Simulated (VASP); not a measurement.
# CeSb (F-43m) in VASP: a series of runs

The runs below take CeSb through single point, with PBE+U.

Program: VASP 6.6.1. These are calculated values, not measurements. Logs are shortened: lines on timing, memory, paths and dates and some standing lists are left out, and cuts for length are marked.

## Step 1: The cell of the first run

Symmetry: F-43m, No. 216, cubic system. The conventional cell has a = 7.227 Å, b = 7.227 Å, c = 7.227 Å, α = 90.00°, β = 90.00°, γ = 90.00°. Within 4.1 Å of Ce (site symmetry -43m) lie 4 Sb at 3.13 Å. Sb (site symmetry -43m) has 4 Ce at 3.13 Å within 4.1 Å.

## Step 2: Single point, PBE+U, collinear spin, ferromagnetic start

INCAR reads:

```
PREC = Accurate ; ENCUT = 500
EDIFF = 1E-6 ; ISMEAR = 0
SIGMA = 0.05 ; LREAL = False
LASPH = True ; NELM = 200
ALGO = Normal ; ISIF = 2
LWAVE = False ; LCHARG = True
ISPIN = 2 ; MAGMOM = 1.1 0
LORBIT = 11 ; LMAXMIX = 6
LDAU = True ; LDAUTYPE = 2
LDAUL = 3 -1 ; LDAUU = 7 0
LDAUJ = 0 0 ; LDAUPRINT = 1
GGA = PE ; LELF = True
LVHAR = True ; NBANDS = 20
GGA_COMPAT = False
```

KPOINTS reads:

```
Automatic mesh
0
Gamma
  6 6 6
```

POSCAR reads:

```
CeSb
1.0
    0.0000000000      3.6134650723      3.6134650723
    3.6134650723      0.0000000000      3.6134650723
    3.6134650723      3.6134650723      0.0000000000
Ce Sb
1 1
Direct
    0.0000000000      0.0000000000      0.0000000000
    0.2500000000      0.2500000000      0.2500000000
```

Potentials or basis: VASP PAW PBE potentials, release 64 (Ce, Sb).

Command:

```sh
$ cat potpaw_PBE.64/Ce/POTCAR potpaw_PBE.64/Sb/POTCAR > POTCAR
$ mpirun -np 1 vasp_std > vasp.out
```

OUTCAR:

```text
PREC = Accurate
   ENCUT = 500
   EDIFF = 1E-6
   ISMEAR = 0
   LREAL = False
   LASPH = True
   NELM = 200
   ISIF = 2
   ISPIN = 2
   LORBIT = 11
   GGA = PE

 ion  position               nearest neighbor table
   1  0.000  0.000  0.000-   2 3.13   2 3.13   2 3.13   2 3.13
   2  0.250  0.250  0.250-   1 3.13   1 3.13   1 3.13   1 3.13

  LATTYP: Found a face centered cubic cell.
 ALAT       =     7.2269301446

  Lattice vectors:

 A1 = (   0.0000000000,   3.6134650723,   3.6134650723)
 A2 = (   3.6134650723,   0.0000000000,   3.6134650723)
 A3 = (   3.6134650723,   3.6134650723,   0.0000000000)

Analysis of symmetry for initial positions (statically):
=====================================================================
 Subroutine PRICEL returns:
 Original cell was already a primitive cell.

 Routine SETGRP: Setting up the symmetry group for a
 face centered cubic supercell.

 Subroutine GETGRP returns: Found 24 space group operations
 (whereof 24 operations were pure point group operations)
 out of a pool of 48 trial point group operations.

The static configuration has the point symmetry T_d .

Analysis of symmetry for dynamics (positions and initial velocities):
=====================================================================
 Subroutine PRICEL returns:
 Original cell was already a primitive cell.

 Routine SETGRP: Setting up the symmetry group for a
 face centered cubic supercell.

 Subroutine GETGRP returns: Found 24 space group operations
 (whereof 24 operations were pure point group operations)
 out of a pool of 48 trial point group operations.

The dynamic configuration has the point symmetry T_d .

Analysis of structural, dynamic, and magnetic symmetry:
=====================================================================
 Subroutine PRICEL returns:
 Original cell was already a primitive cell.

 Routine SETGRP: Setting up the symmetry group for a
 face centered cubic supercell.

 Subroutine GETGRP returns: Found 24 space group operations
 (whereof 24 operations were pure point group operations)
 out of a pool of 48 trial point group operations.

The overall configuration has the point symmetry T_d .

 Subroutine INISYM returns: Found 24 space group operations
 (whereof 24 operations are pure point group operations),
 and found     1 'primitive' translations

----------------------------------------------------------------------------------------

                                     Primitive cell

  volume of cell :      94.3630

  direct lattice vectors                    reciprocal lattice vectors
     0.000000000  3.613465072  3.613465072    -0.138371339  0.138371339  0.138371339
     3.613465072  0.000000000  3.613465072     0.138371339 -0.138371339  0.138371339
     3.613465072  3.613465072  0.000000000     0.138371339  0.138371339 -0.138371339

  length of vectors
     5.110211312  5.110211312  5.110211312     0.239666189  0.239666189  0.239666189

  position of ions in fractional coordinates (direct lattice)
     0.000000000  0.000000000  0.000000000
     0.250000000  0.250000000  0.250000000

  ion indices of the primitive-cell ions
   primitive index   ion index
                 1           1
                 2           2

----------------------------------------------------------------------------------------

 KPOINTS: Automatic mesh

Automatic generation of k-mesh.
 Grid dimensions read from file:
 generate k-points for:    6    6    6

 Generating k-lattice:

  Cartesian coordinates                     Fractional coordinates (reciprocal lattice)
    -0.023061890  0.023061890  0.023061890     0.166666667  0.000000000  0.000000000
     0.023061890 -0.023061890  0.023061890     0.000000000  0.166666667  0.000000000
[... 63 lines left out ...]
   EFERMI =   0.00;   METHOD = LEGACY
   ISMEAR =     0;   SIGMA  =   0.05  broadening in eV -4-tet -1-fermi 0-gaus
   EFERMI_NEDOS =   21; number of points for ismear=-14 and -15
   IALGO  =     38    algorithm
   IMIX   =      4    mixing-type and parameters
     AMIX     =   0.40;   BMIX     =  1.00
     AMIX_MAG =   1.60;   BMIX_MAG =  1.00
  volume/ion in A,a.u.               =      47.18       318.40
  Fermi-wavevector in a.u.,A,eV,Ry     =   0.924607  1.747254 11.631600  0.854899
  Thomas-Fermi vector in A             =   2.050371
   LORBIT       =     11    0 simple, 1 ext, 2 COOP (PROOUT), +10 PAW based schemes
 LDA+U is selected, type is set to LDAUTYPE =  2
   angular momentum for each species LDAUL =     3   -1
   U (eV)           for each species LDAUU =   7.0  0.0
   J (eV)           for each species LDAUJ =   0.0  0.0
   GGA     = PE    functional components
   LHFCALC =     F    Hartree Fock is set to
   AEXX    =    0.0000 exact exchange contribution
   IVDW    =     0    specifies the selected vdW correction
   LEPSILON=     F    determine dielectric tensor
   LRPA    =     F    only Hartree local field effects (RPA)
 spin polarized calculation
 Gauss-broadening in eV      SIGMA  =   0.05
  energy-cutoff  :      500.00
  volume of cell :       94.36
 maximum number of plane-waves:      2421
 NGX is ok and might be reduce to    40
   NGX = 19   NGY = 19   NGZ = 19

 number of electron      16.9999999 magnetization       0.0235124

atom =   1  type =  1  l = 3

 onsite density matrix

spin component  1

  0.0028  0.0000 -0.0002  0.0000  0.0000 -0.0000  0.0000
  0.0000  0.0037 -0.0000 -0.0000  0.0000  0.0000  0.0000
 -0.0002 -0.0000  0.0028  0.0000 -0.0000  0.0000 -0.0000
  0.0000 -0.0000  0.0000  0.0026 -0.0000 -0.0000  0.0000
  0.0000  0.0000 -0.0000 -0.0000  0.0028  0.0000  0.0002
 -0.0000  0.0000  0.0000 -0.0000  0.0000  0.0030 -0.0000
  0.0000  0.0000 -0.0000  0.0000  0.0002 -0.0000  0.0028

spin component  2

  0.0028  0.0000 -0.0003  0.0000  0.0000 -0.0000  0.0000
  0.0000  0.9869  0.0000 -0.0000  0.0000 -0.0000 -0.0000
 -0.0003  0.0000  0.0029  0.0000 -0.0000  0.0000 -0.0000
  0.0000 -0.0000  0.0000  0.0026  0.0000 -0.0000  0.0000
  0.0000  0.0000 -0.0000  0.0000  0.0029  0.0000  0.0003
 -0.0000 -0.0000  0.0000 -0.0000  0.0000  0.0031 -0.0000
  0.0000 -0.0000 -0.0000  0.0000  0.0003 -0.0000  0.0028

 occupancies and eigenvectors

  o =  0.0026  v =  0.0000  0.0000  0.0000  0.0000  0.0000  0.0000  0.0000 -0.0031  0.0000 -0.0024  1.0000  0.0040  0.0000 -0.0051      0.0000  0.0000  0.0000  0.0000  0.0000  0.0000  0.0000  0.0000  0.0000  0.0000  0.0000  0.0000  0.0000  0.0000
  o =  0.0026  v =  0.0000  0.0000  0.0000  0.0000  0.0000  0.0000  0.0000 -0.7906 -0.0000 -0.6124 -0.0039 -0.0024  0.0000  0.0030      0.0000  0.0000  0.0000  0.0000  0.0000  0.0000  0.0000  0.0000  0.0000  0.0000  0.0000  0.0000  0.0000  0.0000
  o =  0.0026  v =  0.0000  0.0000  0.0000  0.0000  0.0000  0.0000  0.0000  0.0030  0.0000  0.0023  0.0065 -0.6124  0.0000  0.7905      0.0000  0.0000  0.0000  0.0000  0.0000  0.0000  0.0000  0.0000  0.0000  0.0000  0.0000  0.0000  0.0000  0.0000
  o =  0.0026  v = -0.1241  0.0000 -0.0961 -0.0004 -0.6048  0.0000  0.7808  0.0000  0.0000  0.0000  0.0000  0.0000  0.0000  0.0000      0.0000  0.0000  0.0000  0.0000  0.0000  0.0000  0.0000  0.0000  0.0000  0.0000  0.0000  0.0000  0.0000  0.0000
  o =  0.0026  v =  0.7808  0.0000  0.6048 -0.0006 -0.0961  0.0000  0.1241  0.0000  0.0000  0.0000  0.0000  0.0000  0.0000  0.0000      0.0000  0.0000  0.0000  0.0000  0.0000  0.0000  0.0000  0.0000  0.0000  0.0000  0.0000  0.0000  0.0000  0.0000
  o =  0.0026  v =  0.0004 -0.0000  0.0003  1.0000 -0.0003  0.0000  0.0004  0.0000  0.0000  0.0000  0.0000  0.0000  0.0000  0.0000      0.0000  0.0000  0.0000  0.0000  0.0000  0.0000  0.0000  0.0000  0.0000  0.0000  0.0000  0.0000  0.0000  0.0000
  o =  0.0030  v = -0.0000 -0.0000  0.0001  0.0000  0.0002 -1.0000  0.0001  0.0000  0.0000  0.0000  0.0000  0.0000  0.0000  0.0000      0.0000  0.0000  0.0000  0.0000  0.0000  0.0000  0.0000  0.0000  0.0000  0.0000  0.0000  0.0000  0.0000  0.0000
  o =  0.0030  v = -0.2589  0.0000  0.3342 -0.0000 -0.7164 -0.0002 -0.5550  0.0000  0.0000  0.0000  0.0000  0.0000  0.0000  0.0000      0.0000  0.0000  0.0000  0.0000  0.0000  0.0000  0.0000  0.0000  0.0000  0.0000  0.0000  0.0000  0.0000  0.0000
  o =  0.0030  v = -0.5550  0.0000  0.7164  0.0000  0.3342  0.0002  0.2589  0.0000  0.0000  0.0000  0.0000  0.0000  0.0000  0.0000      0.0000  0.0000  0.0000  0.0000  0.0000  0.0000  0.0000  0.0000  0.0000  0.0000  0.0000  0.0000  0.0000  0.0000
  o =  0.0031  v =  0.0000  0.0000  0.0000  0.0000  0.0000  0.0000  0.0000 -0.0002 -0.0000  0.0003  0.0000 -0.0006 -1.0000 -0.0005      0.0000  0.0000  0.0000  0.0000  0.0000  0.0000  0.0000  0.0000  0.0000  0.0000  0.0000  0.0000  0.0000  0.0000
  o =  0.0031  v =  0.0000  0.0000  0.0000  0.0000  0.0000  0.0000  0.0000  0.6124 -0.0000 -0.7906 -0.0000 -0.0027 -0.0004 -0.0021      0.0000  0.0000  0.0000  0.0000  0.0000  0.0000  0.0000  0.0000  0.0000  0.0000  0.0000  0.0000  0.0000  0.0000
  o =  0.0031  v =  0.0000  0.0000  0.0000  0.0000  0.0000  0.0000  0.0000 -0.0021  0.0000  0.0027  0.0000 -0.7906  0.0008 -0.6124      0.0000  0.0000  0.0000  0.0000  0.0000  0.0000  0.0000  0.0000  0.0000  0.0000  0.0000  0.0000  0.0000  0.0000
  o =  0.0037  v =  0.0000  1.0000 -0.0000  0.0000  0.0000 -0.0000  0.0000  0.0000  0.0000  0.0000  0.0000  0.0000  0.0000  0.0000      0.0000  0.0000  0.0000  0.0000  0.0000  0.0000  0.0000  0.0000  0.0000  0.0000  0.0000  0.0000  0.0000  0.0000
  o =  0.9869  v =  0.0000  0.0000  0.0000  0.0000  0.0000  0.0000  0.0000 -0.0000  1.0000 -0.0000 -0.0000 -0.0000  0.0000 -0.0000      0.0000  0.0000  0.0000  0.0000  0.0000  0.0000  0.0000  0.0000  0.0000  0.0000  0.0000  0.0000  0.0000  0.0000

 number of electron      17.0000001 magnetization      -0.9997602

 Free energy of the ion-electron system (eV)
  ---------------------------------------------------
  ext. energy  EPLUGINS =         0.00000000
  ---------------------------------------------------
  free energy    TOTEN  =       -10.58345690 eV

  energy without entropy =      -10.58345690  energy(sigma->0) =      -10.58345690

 E-fermi :   3.2048     XC(G=0):  -7.8746

 val. band max:        2.8762699134   @ k =  -0.3333   0.5000   0.1667
 cond. band min:       4.0511258637   @ k =  -0.3333   0.5000   0.1667
 fundamental gap:      1.1748559503
 Fermi energy:         3.2047646420

 spin component 1

 k-point     1 :       0.0000    0.0000    0.0000
  band No.  band energies     occupation
      1     -31.4349      1.00000
      2     -14.2468      1.00000
      3     -14.2468      1.00000
      4     -14.2468      1.00000
      5      -4.9691      1.00000
      6       1.9846      1.00000
[... 344 lines left out ...]
      6       1.4584      1.00000
[... 12 lines left out ...]
     19       7.3928      0.00000
     20       7.9851      0.00000
 Fermi energy:         3.2047646420

 spin component 2

 k-point     1 :       0.0000    0.0000    0.0000
  band No.  band energies     occupation
      1     -31.8913      1.00000
      2     -14.5983      1.00000
      3     -14.5983      1.00000
      4     -14.5983      1.00000
      5      -5.0098      1.00000
      6      -0.4874      1.00000
[... 357 lines left out ...]
     19       6.9916      0.00000
     20       7.2049      0.00000

------------------------ aborting loop because EDIFF is reached ----------------------------------------

  FORCE on cell =-STRESS in cart. coord.  units (eV):
  Direction    XX          YY          ZZ          XY          YZ          ZX
  --------------------------------------------------------------------------------------
  -------------------------------------------------------------------------------------
  Total        0.0753061      0.0753061      0.0753061     -0.0000000      0.0000000     -0.0000000
  in kB        1.2786124      1.2786124      1.2786124     -0.0000000      0.0000000     -0.0000000
  external PRESSURE =       1.2786124 kB  Pullay stress =       0.0000000 kB

 VOLUME and BASIS-vectors are now :
 -----------------------------------------------------------------------------
  energy-cutoff  :      500.00
  volume of cell :       94.36
      direct lattice vectors                 reciprocal lattice vectors
     0.000000000  3.613465072  3.613465072    -0.138371339  0.138371339  0.138371339
     3.613465072  0.000000000  3.613465072     0.138371339 -0.138371339  0.138371339
     3.613465072  3.613465072  0.000000000     0.138371339  0.138371339 -0.138371339

 POSITION                                       TOTAL-FORCE (eV/Angst)
 -----------------------------------------------------------------------------------
      0.00000      0.00000      0.00000        -0.000000      0.000000     -0.000000
      1.80673      1.80673      1.80673         0.000000     -0.000000      0.000000
 -----------------------------------------------------------------------------------
    total drift:                               -0.000000     -0.000000     -0.000000

  FREE ENERGIE OF THE ION-ELECTRON SYSTEM (eV)
  ---------------------------------------------------
  free  energy   TOTEN  =       -10.5834569004 eV

  energy  without entropy=      -10.5834569004  energy(sigma->0) =      -10.58345690

 total charge

# of ion       s       p       d       f       tot
--------------------------------------------------
    1        2.054   5.696   0.742   1.022   9.514
    2        1.123   1.434   0.004   0.000   2.561
--------------------------------------------------
tot          3.177   7.130   0.746   1.022  12.075

 magnetization (x)

# of ion       s       p       d       f       tot
--------------------------------------------------
    1        0.002   0.005  -0.029  -0.982  -1.004
    2        0.002   0.015  -0.000   0.000   0.017
--------------------------------------------------
tot          0.004   0.020  -0.030  -0.982  -0.988
```

Wall time 4.8 min (1 thread of Intel Xeon (Emerald Rapids), shared host); peak memory 0.32 GiB.

What came out:

```yaml
Free_energy: -10.5835 eV
Pressure: 0.1 GPa
Band_gap_on_the_k_mesh: 1.17 eV
Net_moment: -1.00 μB per cell
Site_moments: Ce -1.00; Sb +0.02 μB
Valence_electrons_inside_the_program's_atomic_spheres: Ce 9.51; Sb 2.56
```

Levels at points of the mesh, in eV from the valence-band top:
Spin up:
```
           k point  band 6  band 7  band 8  band 9  band 10  band 11
(0.00, 0.00, 0.00)   -0.89   -0.89   -0.89    2.26     2.33     2.33
(0.50, 0.00, 0.00)   -1.31   -0.60   -0.60    2.65     2.65     2.71
(0.50, 0.50, 0.00)   -1.75   -0.01   -0.01    1.38     2.63     3.01
```
Spin down:
```
           k point  band 5  band 6  band 7  band 8  band 9  band 10  band 11  band 12  band 13  band 14
(0.00, 0.00, 0.00)   -7.89   -3.36   -0.97   -0.97   -0.97     2.33     2.33     2.40     3.52     3.52
(0.50, 0.00, 0.00)   -7.42   -3.42   -1.29   -0.65   -0.65     2.54     2.61     2.61     3.31     3.52
(0.50, 0.50, 0.00)   -7.26   -3.47   -1.69   -0.05   -0.05     1.24     2.65     3.01     3.11     3.11
```

Eigenvalues of the final occupation matrices:
```tsv
site	spin	trace	eigenvalues
site 1 f	1	0.02	0.00 0.00 0.00 0.00 0.00 0.00 0.00
site 1 f	2	1.00	0.00 0.00 0.00 0.00 0.00 0.00 0.99
```

Caveat: the magnetic or orbital state may not be the lowest; spin-orbit coupling is left out, which moves the levels of the heavy elements.

(Part 1 of 2 ends here.)
